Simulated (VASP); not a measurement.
Method: PBE GGA, VASP's PBE PAW potentials (set 64) (plane waves; VASP).

VASP ran on this input.

POSCAR:
```
CsSnI3
1
    6.2200000000     0.0000000000     0.0000000000
    0.0000000000     6.2200000000     0.0000000000
    0.0000000000     0.0000000000     6.2200000000
Cs Sn I
1 1 3
Direct
  0.0000000000   0.0000000000   0.0000000000
  0.5000000000   0.5000000000   0.5000000000
  0.5000000000   0.0000000000   0.5000000000
  0.0000000000   0.5000000000   0.5000000000
  0.5000000000   0.5000000000   0.0000000000
```

**KPOINTS**
```
Automatic mesh
0
Gamma
4 4 4
0 0 0
```

### INCAR
```
ALGO = Normal
EDIFF = 1E-6
EDIFFG = -0.02
ENCUT = 520
GGA = PE
IBRION = 2
ISIF = 3
ISMEAR = 0
LASPH = .TRUE.
LCHARG = .FALSE.
LMAXMIX = 4
LREAL = .FALSE.
LWAVE = .FALSE.
NELM = 100
NSW = 60
PREC = Accurate
SIGMA = 0.05
SYSTEM = CsSnI3
```

POTCAR, in this order: Cs_sv Sn_d I (PBE.64 set). Program: vasp_std.

Output

OUTCAR:
```
 ion  position               nearest neighbor table
   1  0.000  0.000  0.000-
   2  0.500  0.500  0.500-   3 3.11   4 3.11   5 3.11   5 3.11   3 3.11   4 3.11
   3  0.500  0.000  0.500-   2 3.11   2 3.11
   4  0.000  0.500  0.500-   2 3.11   2 3.11
   5  0.500  0.500  0.000-   2 3.11   2 3.11
  LATTYP: Found a simple cubic cell.
 ALAT       =     6.2200000000
 Subroutine PRICEL returns:
 Original cell was already a primitive cell.
 Subroutine GETGRP returns: Found 48 space group operations
The static configuration has the point symmetry O_h .
The dynamic configuration has the point symmetry O_h .
 Subroutine INISYM returns: Found 48 space group operations
 Subroutine IBZKPT returns following result:
 Found     10 irreducible k-points:

 Following reciprocal coordinates:
            Coordinates               Weight
  0.000000  0.000000  0.000000      1.000000
  0.250000  0.000000  0.000000      6.000000
  0.500000  0.000000  0.000000      3.000000
  0.250000  0.250000  0.000000     12.000000
  0.500000  0.250000  0.000000     12.000000
  0.500000  0.500000  0.000000      3.000000
  0.250000  0.250000  0.250000      8.000000
  0.500000  0.250000  0.250000     12.000000
  0.500000  0.500000  0.250000      6.000000
  0.500000  0.500000  0.500000      1.000000
   k-points           NKPTS =     10   k-points in BZ     NKDIM =     10   number of bands    NBANDS=     26
   number of dos      NEDOS =    301   number of ions     NIONS =      5
   total plane-waves  NPLWV = 110592
   dimension x,y,z NGX =    48 NGY =   48 NGZ =   48
   dimension x,y,z NGXF=    96 NGYF=   96 NGZF=   96
   ions per type =               1   1   3
   PREC   = accura    normal or accurate (medium, high low for compatibility)
   ISTART =      0    job   : 0-new  1-cont  2-samecut
   ICHARG =      2    charge: 1-file 2-atom 10-const
   ISPIN  =      1    spin polarized calculation?
   LNONCOLLINEAR =      F non collinear calculations
...
```

**OSZICAR**
```
       N       E                     dE             d eps       ncg     rms          rms(c)
DAV:   1     0.352731309519E+03    0.35273E+03   -0.18500E+04   520   0.154E+03
DAV:   2     0.273090056855E+02   -0.32542E+03   -0.31670E+03   636   0.305E+02
DAV:   3    -0.126408732264E+02   -0.39950E+02   -0.39577E+02   624   0.121E+02
DAV:   4    -0.141875992504E+02   -0.15467E+01   -0.15445E+01   658   0.275E+01
DAV:   5    -0.142354122952E+02   -0.47813E-01   -0.47803E-01   822   0.455E+00    0.417E+00
DAV:   6    -0.139741457925E+02    0.26127E+00   -0.46643E-01   662   0.371E+00    0.277E+00
DAV:   7    -0.139497547434E+02    0.24391E-01   -0.32746E-01   672   0.242E+00    0.102E+00
DAV:   8    -0.139540783818E+02   -0.43236E-02   -0.45477E-02   598   0.153E+00    0.268E-01
DAV:   9    -0.139539098553E+02    0.16853E-03   -0.35998E-03   638   0.469E-01    0.110E-01
DAV:  10    -0.139541679553E+02   -0.25810E-03   -0.66730E-04   586   0.142E-01    0.530E-02
DAV:  11    -0.139542226104E+02   -0.54655E-04   -0.30441E-04   618   0.122E-01    0.288E-02
DAV:  12    -0.139542252514E+02   -0.26410E-05   -0.29918E-05   626   0.342E-02    0.233E-02
DAV:  13    -0.139542239804E+02    0.12710E-05   -0.17105E-06   460   0.984E-03    0.996E-03
DAV:  14    -0.139542232828E+02    0.69754E-06   -0.20909E-06   468   0.105E-02
   1 F= -.13954223E+02 E0= -.13954223E+02  d E =-.139542E+02
       N       E                     dE             d eps       ncg     rms          rms(c)
DAV:   1    -0.142253787791E+02   -0.27115E+00   -0.55523E+00   610   0.212E+01    0.262E+00
DAV:   2    -0.140272229833E+02    0.19816E+00   -0.33269E-01   618   0.507E+00    0.116E+00
DAV:   3    -0.139747792836E+02    0.52444E-01   -0.16556E-01   676   0.318E+00    0.448E-01
DAV:   4    -0.139736742717E+02    0.11050E-02   -0.35100E-03   542   0.396E-01    0.368E-01
DAV:   5    -0.139728286978E+02    0.84557E-03   -0.18072E-03   692   0.306E-01    0.925E-02
DAV:   6    -0.139727855509E+02    0.43147E-04   -0.29524E-04   590   0.159E-01    0.176E-02
DAV:   7    -0.139727875041E+02   -0.19532E-05   -0.17360E-05   578   0.284E-02    0.109E-02
DAV:   8    -0.139727896496E+02   -0.21455E-05   -0.20507E-06   424   0.975E-03    0.400E-03
DAV:   9    -0.139727897972E+02   -0.14753E-06   -0.29656E-07   326   0.413E-03
   2 F= -.13972790E+02 E0= -.13972790E+02  d E =-.185665E-01
       N       E                     dE             d eps       ncg     rms          rms(c)
DAV:   1    -0.140093265951E+02   -0.36537E-01   -0.76227E-01   610   0.766E+00    0.984E-01
DAV:   2    -0.139817094698E+02    0.27617E-01   -0.46755E-02   616   0.188E+00    0.429E-01
DAV:   3    -0.139745064742E+02    0.72030E-02   -0.22736E-02   676   0.118E+00    0.169E-01
DAV:   4    -0.139743376887E+02    0.16879E-03   -0.48770E-04   538   0.149E-01    0.134E-01
DAV:   5    -0.139742096488E+02    0.12804E-03   -0.25875E-04   692   0.115E-01    0.316E-02
DAV:   6    -0.139742034603E+02    0.61885E-05   -0.37280E-05   596   0.571E-02    0.588E-03
DAV:   7    -0.139742033985E+02    0.61812E-07   -0.23317E-06   440   0.959E-03
   3 F= -.13974203E+02 E0= -.13974203E+02  d E =-.199801E-01
```

### OUTCAR
```
------------------------ aborting loop because EDIFF is reached ----------------------------------------
  FORCE on cell =-STRESS in cart. coord.  units (eV):
  Direction    XX          YY          ZZ          XY          YZ          ZX
  --------------------------------------------------------------------------------------
  Total        0.0012001      0.0012001      0.0012001      0.0000000     -0.0000000      0.0000000
  in kB        0.0076765      0.0076765      0.0076765      0.0000000     -0.0000000      0.0000000
  external PRESSURE =       0.0076765 kB  Pullay stress =       0.0000000 kB
  volume of cell :      250.47
      direct lattice vectors                 reciprocal lattice vectors
     6.303574658  0.000000000 -0.000000000     0.158640145 -0.000000000 -0.000000000
     0.000000000  6.303574658  0.000000000    -0.000000000  0.158640145 -0.000000000
     0.000000000  0.000000000  6.303574658     0.000000000 -0.000000000  0.158640145
 POSITION                                       TOTAL-FORCE (eV/Angst)
 -----------------------------------------------------------------------------------
      0.00000      0.00000      0.00000         0.000000     -0.000000      0.000000
      3.15179      3.15179      3.15179        -0.000000      0.000000      0.000000
      3.15179      0.00000      3.15179         0.000000     -0.000000      0.000000
      0.00000      3.15179      3.15179         0.000000     -0.000000      0.000000
      3.15179      3.15179     -0.00000         0.000000     -0.000000      0.000000
 -----------------------------------------------------------------------------------
    total drift:                                0.000000     -0.000000     -0.000000
  FREE ENERGIE OF THE ION-ELECTRON SYSTEM (eV)
  ---------------------------------------------------
  free  energy   TOTEN  =       -13.9742033985 eV

  energy  without entropy=      -13.9742033985  energy(sigma->0) =      -13.97420340

 reached required accuracy - stopping structural energy minimisation
```
(Selected blocks of OUTCAR.)

**CONTCAR**
```
CsSnI3
   1.00000000000000
     6.3035746580164975    0.0000000000000000   -0.0000000000000000
     0.0000000000000000    6.3035746580164975    0.0000000000000000
     0.0000000000000000    0.0000000000000000    6.3035746580164975
  Cs              Sn              I
     1     1     3
Direct
     0.0000000000000000    0.0000000000000000    0.0000000000000000
     0.5000000000000000    0.5000000000000000    0.5000000000000000
     0.5000000000000000    0.0000000000000000    0.5000000000000000
     0.0000000000000000    0.5000000000000000    0.5000000000000000
     0.5000000000000000    0.5000000000000000    0.0000000000000000
```

Energy and stress use the plane-wave basis of the starting cell.

The compound is CsSnI3 in the cubic perovskite structure, the ideal cubic form; the compound distorts at low or room temperature. This run relaxes it. Symmetry was kept, so distortions that lower it aren't found. This is the first pass, from an unrelaxed cell with a = 6.22 Å.
